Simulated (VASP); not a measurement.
A convergence study with VASP on Ir (fcc): a few settings are varied, all else stays as given below, so the limit is that of these other settings. The cell's lengths are 1 % over those of the tabulated start, so it is off equilibrium.

```
Ir
1.0
    0.00000     1.93920     1.93920
    1.93920     0.00000     1.93920
    1.93920     1.93920     0.00000
Ir
1
Cartesian
  0.00000   0.00000   0.00000
```

These are PBEsol GGA, VASP's PBE PAW potentials (set 64) (plane waves; VASP 6.6.1) values and carry that method's errors. The last row used: ADDGRID = .TRUE., 500 eV cut-off, 18×18×18 Γ-centred mesh, first-order Methfessel-Paxton smearing of 0.10 eV, potentials Ir.

```json
[
 {"setting": "ADDGRID = unset, ENCUT = 200, PREC = Low", "E (eV/atom)": "-9.7872", "pressure (GPa)": "-21.61", "plane waves": "113"},
 {"setting": "ADDGRID = unset, ENCUT = 200, PREC = Normal", "E (eV/atom)": "-9.7877", "pressure (GPa)": "-21.59", "plane waves": "113"},
 {"setting": "ADDGRID = .TRUE., ENCUT = 200, PREC = Normal", "E (eV/atom)": "-9.7877", "pressure (GPa)": "-21.59", "plane waves": "113"},
 {"setting": "ADDGRID = unset, ENCUT = 200, PREC = Accurate", "E (eV/atom)": "-9.7871", "pressure (GPa)": "-21.60", "plane waves": "113"},
 {"setting": "ADDGRID = .TRUE., ENCUT = 200, PREC = Accurate", "E (eV/atom)": "-9.7871", "pressure (GPa)": "-21.60", "plane waves": "113"},
 {"setting": "ADDGRID = unset, ENCUT = 300, PREC = Low", "E (eV/atom)": "…", "pressure (GPa)": "…", "plane waves": "190"},
 {"setting": "ADDGRID = unset, ENCUT = 300, PREC = Normal", "E (eV/atom)": "-9.8032", "pressure (GPa)": "-13.29", "plane waves": "190"},
 {"setting": "ADDGRID = .TRUE., ENCUT = 300, PREC = Normal", "E (eV/atom)": "-9.8032", "pressure (GPa)": "-13.29", "plane waves": "190"},
 {"setting": "ADDGRID = unset, ENCUT = 300, PREC = Accurate", "E (eV/atom)": "-9.8032", "pressure (GPa)": "-13.30", "plane waves": "190"},
 {"setting": "ADDGRID = .TRUE., ENCUT = 300, PREC = Accurate", "E (eV/atom)": "-9.8032", "pressure (GPa)": "-13.30", "plane waves": "190"},
 {"setting": "ADDGRID = unset, ENCUT = 400, PREC = Low", "E (eV/atom)": "-9.8008", "pressure (GPa)": "…", "plane waves": "283"},
 {"setting": "ADDGRID = unset, ENCUT = 400, PREC = Normal", "E (eV/atom)": "-9.8008", "pressure (GPa)": "-12.45", "plane waves": "283"},
 {"setting": "ADDGRID = .TRUE., ENCUT = 400, PREC = Normal", "E (eV/atom)": "-9.8008", "pressure (GPa)": "-12.44", "plane waves": "283"},
 {"setting": "ADDGRID = unset, ENCUT = 400, PREC = Accurate", "E (eV/atom)": "-9.8008", "pressure (GPa)": "-12.44", "plane waves": "283"},
 {"setting": "ADDGRID = .TRUE., ENCUT = 400, PREC = Accurate", "E (eV/atom)": "-9.8008", "pressure (GPa)": "-12.44", "plane waves": "283"},
 {"setting": "ADDGRID = unset, ENCUT = 500, PREC = Low", "E (eV/atom)": "-9.8007", "pressure (GPa)": "-12.54", "plane waves": "388"},
 {"setting": "ADDGRID = unset, ENCUT = 500, PREC = Normal", "E (eV/atom)": "-9.8007", "pressure (GPa)": "-12.54", "plane waves": "388"},
 {"setting": "ADDGRID = .TRUE., ENCUT = 500, PREC = Normal", "E (eV/atom)": "-9.8007", "pressure (GPa)": "-12.53", "plane waves": "388"},
 {"setting": "ADDGRID = unset, ENCUT = 500, PREC = Accurate", "E (eV/atom)": "-9.8007", "pressure (GPa)": "-12.53", "plane waves": "388"},
 {"setting": "ADDGRID = .TRUE., ENCUT = 500, PREC = Accurate", "E (eV/atom)": "-9.8007", "pressure (GPa)": "-12.53", "plane waves": "388"}
]
```

Complete the blanks.

- ADDGRID = unset, ENCUT = 300, PREC = Low, E (eV/atom): -9.8027
- ADDGRID = unset, ENCUT = 300, PREC = Low, pressure (GPa): -13.31
- ADDGRID = unset, ENCUT = 400, PREC = Low, pressure (GPa): -12.48

Left out are rungs that failed or repeat a setting and relaxations that didn't move; long series are thinned to 24 rows.

The compound is Ir in the fcc structure. The cell was not relaxed at this level.
